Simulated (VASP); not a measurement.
# Pd4F in VASP: single point with PBE

Aim: the single point of Pd4F with PBE.

All numbers are computed with VASP 6.6.1; they aren't measurements. Logs are shortened: lines on timing, memory, paths and dates and some standing lists are left out, and cuts for length are marked.

## 1. The cell of the first run

The cell holds a slab with vacuum, 5 atoms: a = 2.751 Å, b = 2.751 Å, c = 26.240 Å, α = 90.00°, β = 90.00°, γ = 60.00°.

## 2. Single point, PBE

Input file INCAR:

```
SYSTEM = Pd4F
PREC = Accurate ; ENCUT = 520
EDIFF = 1E-6 ; ISMEAR = -1
SIGMA = 0.1 ; LREAL = .FALSE.
LASPH = .TRUE. ; NELM = 60
ALGO = Normal ; ISIF = 2
LWAVE = .FALSE. ; LCHARG = .TRUE.
LDIPOL = .TRUE. ; IDIPOL = 3
DIPOL = 0.5 0.5 0.511 ; GGA = PE
LELF = .TRUE. ; LVHAR = .TRUE.
LVACPOTAV = .TRUE. ; NBANDS = 32
```

Input file KPOINTS:

```
regular mesh
0
G
  12 12 1
  0 0 0
```

Input file POSCAR:

```
Pd4F
1.0
    2.7506453788      0.0000000000      0.0000000000
    1.3753226894      2.3821287749      0.0000000000
    0.0000000000      0.0000000000     26.2400756772
Pd F
4 1
Direct
    0.0000000000      0.0000000000      0.3429868157
    0.3333333334      0.3333333333      0.4285769861
    0.6741081233      0.6517837534      0.5163860201
    0.0945735358     -0.1891470716      0.6026894277
    0.5749548977     -0.1499097955      0.6619737846
```

Potentials or basis: VASP PAW PBE potentials, release 64 (Pd, F).

Launch:

```
$ cat potpaw_PBE.64/Pd/POTCAR potpaw_PBE.64/F/POTCAR > POTCAR
$ mpirun -np 1 vasp_std > vasp.out
```

OUTCAR:

```text
SYSTEM = Pd4F
   PREC = Accurate
   ENCUT = 520
   EDIFF = 1E-6
   ISMEAR = -1
   LREAL = .FALSE.
   LASPH = .TRUE.
   NELM = 60
   ISIF = 2
   GGA = PE

 ion  position               nearest neighbor table
   1  0.000  0.000  0.343-   2 2.75   2 2.75   2 2.75
   2  0.333  0.333  0.429-   1 2.75   1 2.75   1 2.75   3 2.79   3 2.79   3 2.82
   3  0.674  0.652  0.516-   4 2.68   4 2.68   2 2.79   2 2.79   2 2.82   4 3.02
   4  0.095  0.811  0.603-   5 2.08   5 2.08   3 2.68   3 2.68   3 3.02
   5  0.575  0.850  0.662-   4 2.08   4 2.08

  LATTYP: Found a hexagonal cell.
 ALAT       =     2.7506453788
 C/A-ratio  =     9.5396069152

  Lattice vectors:

 A1 = (  -1.3753226894,  -2.3821287749,   0.0000000000)
 A2 = (   2.7506453788,   0.0000000000,   0.0000000000)
 A3 = (   0.0000000000,   0.0000000000,  26.2400756772)

Analysis of symmetry for initial positions (statically):
=====================================================================
 Subroutine PRICEL returns:
 Original cell was already a primitive cell.

 Routine SETGRP: Setting up the symmetry group for a
 hexagonal supercell.

 Subroutine GETGRP returns: Found  2 space group operations
 (whereof  2 operations were pure point group operations)
 out of a pool of 24 trial point group operations.

The static configuration has the point symmetry C_1h.

Analysis of symmetry for dynamics (positions and initial velocities):
=====================================================================
 Subroutine PRICEL returns:
 Original cell was already a primitive cell.

 Routine SETGRP: Setting up the symmetry group for a
 hexagonal supercell.

 Subroutine GETGRP returns: Found  2 space group operations
 (whereof  2 operations were pure point group operations)
 out of a pool of 24 trial point group operations.

The dynamic configuration has the point symmetry C_1h.

 Subroutine INISYM returns: Found  2 space group operations
 (whereof  2 operations are pure point group operations),
 and found     1 'primitive' translations

----------------------------------------------------------------------------------------

                                     Primitive cell

  volume of cell :     171.9352

  direct lattice vectors                    reciprocal lattice vectors
     2.750645379  0.000000000  0.000000000     0.363551044 -0.209896293  0.000000000
     1.375322689  2.382128775  0.000000000     0.000000000  0.419792587  0.000000000
     0.000000000  0.000000000 26.240075677     0.000000000  0.000000000  0.038109646
[... 86 lines left out ...]
   LSORBIT =      F    spin-orbit coupling
   LASPH  =      T    aspherical Exc in radial PAW
   ENCUT  =  520.0 eV  38.22 Ry    6.18 a.u.   5.11  5.11 48.79*2*pi/ulx,y,z
   NELM   =     60;   NELMIN=  2; NELMDL= -5     # of ELM steps
   EDIFF  = 0.1E-05   stopping-criterion for ELM
   LREAL  =      F    real-space projection
   EDIFFG = 0.1E-04   stopping-criterion for IOM
   NSW    =      0    number of steps for IOM
   IBRION =     -1    ionic relax: 0-MD 1-quasi-New 2-CG
   NFREE  =      0    steps in history (QN), initial steepest desc. (CG)
   ISIF   =      2    stress and relaxation
   ISYM   =      2    0-nonsym 1-usesym 2-fastsym
   POTIM  = 0.5000    time-step for ionic-motion
   TEBEG  =    0.0;   TEEND  =   0.0 temperature during run
   PSTRESS=    0.0 pullay stress
   NELECT =      47.0000    total number of electrons
   NUPDOWN=      -1.0000    fix difference up-down
   EMIN   =  10.00;   EMAX   =-10.00  energy-range for DOS
   EFERMI =   0.00;   METHOD = LEGACY
   ISMEAR =    -1;   SIGMA  =   0.10  broadening in eV -4-tet -1-fermi 0-gaus
   EFERMI_NEDOS =   21; number of points for ismear=-14 and -15
   IALGO  =     38    algorithm
   IMIX   =      4    mixing-type and parameters
     AMIX     =   0.40;   BMIX     =  1.00
     AMIX_MAG =   1.60;   BMIX_MAG =  1.00
  volume/ion in A,a.u.               =      34.39       232.06
  Fermi-wavevector in a.u.,A,eV,Ry     =   1.062476  2.007789 15.359009  1.128855
  Thomas-Fermi vector in A             =   2.197928
   LORBIT       =      0    0 simple, 1 ext, 2 COOP (PROOUT), +10 PAW based schemes
   GGA     = PE    functional components
[... 5 lines left out ...]
 non-spin polarized calculation
  energy-cutoff  :      520.00
  volume of cell :      171.94
 maximum number of plane-waves:      4663
   NGX = 11   NGY = 11   NGZ = 97

 dipolmoment           0.000000      0.000000     -0.021792 electrons x Angstroem

 number of electron      46.9999997 magnetization

 dipolmoment           0.000000      0.000000      0.118403 electrons x Angstroem

 Free energy of the ion-electron system (eV)
  ---------------------------------------------------
  ext. energy  EPLUGINS =         0.00000000
  ---------------------------------------------------
  free energy    TOTEN  =       -23.15983058 eV

  energy without entropy =      -22.89648799  energy(sigma->0) =      -23.02815928

 E-fermi :  -0.8647     XC(G=0):  -5.6155

 val. band max:       -0.8728126121   @ k =  -0.4167   0.1667   0.0000
 cond. band min:      -0.8610536212   @ k =   0.5000   0.0000   0.0000
 fundamental gap:      0.0117589910
 Fermi energy:        -0.8647298134

 k-point     1 :       0.0000    0.0000    0.0000
  band No.  band energies     occupation
      1     -23.3572      2.00000
      2      -7.5936      2.00000
      3      -6.9214      2.00000
      4      -6.2907      2.00000
      5      -5.8415      2.00000
      6      -4.7669      2.00000
[... 829 lines left out ...]
     31       8.4759      0.00000
     32       9.1257      0.00000

 [... further k-points ...]
[... 5 lines left out ...]
  --------------------------------------------------------------------------------------
  -------------------------------------------------------------------------------------
  Total        3.4296747      2.7436332      0.6482722      0.0000000     -0.0131991      0.0000000
  in kB       31.9593984     25.5665255      6.0409194      0.0000000     -0.1229960      0.0000000
  external PRESSURE =      21.1889478 kB  Pullay stress =       0.0000000 kB

 VOLUME and BASIS-vectors are now :
 -----------------------------------------------------------------------------
  energy-cutoff  :      520.00
  volume of cell :      171.94
      direct lattice vectors                 reciprocal lattice vectors
     2.750645379  0.000000000  0.000000000     0.363551044 -0.209896293  0.000000000
     1.375322689  2.382128775  0.000000000     0.000000000  0.419792587  0.000000000
     0.000000000  0.000000000 26.240075677     0.000000000  0.000000000  0.038109646

 POSITION                                       TOTAL-FORCE (eV/Angst)
 -----------------------------------------------------------------------------------
      0.00000      0.00000      9.00000        -0.000000      0.000174     -0.314229
      1.37532      0.79404     11.24589         0.000000      0.003288      0.325568
      2.75065      1.55263     13.55001        -0.000000     -0.000079     -0.001125
      1.37532      1.93156     15.81462        -0.000000     -0.004441     -0.047320
      2.75065      2.02502     17.37024        -0.000000      0.001057      0.037107
 -----------------------------------------------------------------------------------
    total drift:                                0.000001      0.000841      0.000525

  FREE ENERGIE OF THE ION-ELECTRON SYSTEM (eV)
  ---------------------------------------------------
  free  energy   TOTEN  =       -23.1598305822 eV

  energy  without entropy=      -22.8964879870  energy(sigma->0) =      -23.02815928

 vacuum level on the upper side and lower side of the slab         7.640         4.370
```

stdout:

```text
POSCAR found type information on POSCAR PdF
 POSCAR found :  2 types and       5 ions
 scaLAPACK will be used
 LDA part: xc-table for (Slater+PW92), standard interpolation
 POSCAR, INCAR and KPOINTS ok, starting setup
 FFT: planning ... GRIDC
 FFT: planning ... GRID_SOFT
 FFT: planning ... GRID
 WAVECAR not read
 entering main loop
 -----------------------------------------------------------------------------
|                                                                             |
|           W    W    AA    RRRRR   N    N  II  N    N   GGGG   !!!           |
|           W    W   A  A   R    R  NN   N  II  NN   N  G    G  !!!           |
|           W    W  A    A  R    R  N N  N  II  N N  N  G       !!!           |
|           W WW W  AAAAAA  RRRRR   N  N N  II  N  N N  G  GGG   !            |
|           WW  WW  A    A  R   R   N   NN  II  N   NN  G    G                |
|           W    W  A    A  R    R  N    N  II  N    N   GGGG   !!!           |
|                                                                             |
|     Did not find any points to average over, which means that no vacuum     |
|     field-free region was found. Please increase the size of  your cell     |
|     in the dimension of the dipole correction to obtain accurate            |
|     workfunction values.                                                    |
|                                                                             |
 -----------------------------------------------------------------------------
```

It took 8.7 min on 1 thread of Intel Xeon Platinum 8488C (Sapphire Rapids), shared host; peak memory 0.38 GiB.

Results:

- Free energy: -23.1598 eV
- Largest force: 0.326 eV/Å
- Band gap on the k mesh: zero (an odd number of electrons rules out a gap without spin polarisation)

Forces in eV/Å, atoms in the order of the input:
```
Pd   0.000  0.000 -0.314
Pd   0.000  0.003  0.326
Pd   0.000  0.000 -0.001
Pd   0.000 -0.004 -0.047
F    0.000  0.001  0.037
```
